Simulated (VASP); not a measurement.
Relaxed, unreconstructed slabs of NaCl (rock salt). Computed with PBE GGA, VASP's PBE PAW potentials (set 64) (plane waves; VASP).

Slab and bulk use different k-meshes, so the surface energy is good to a few per cent at best.

### Question
Order the faces (110) [12 atoms], (100) [12 atoms] by surface energy, lowest first.

### Answer
(100) [12 atoms] (0.15 J/m²), (110) [12 atoms] (0.32 J/m²)

Runs of the series that failed, ran out of time, didn't relax or are held back are left out, and each face is given by its thickest slab.

The cell is a thin slab with vacuum, built from NaCl (rock salt).
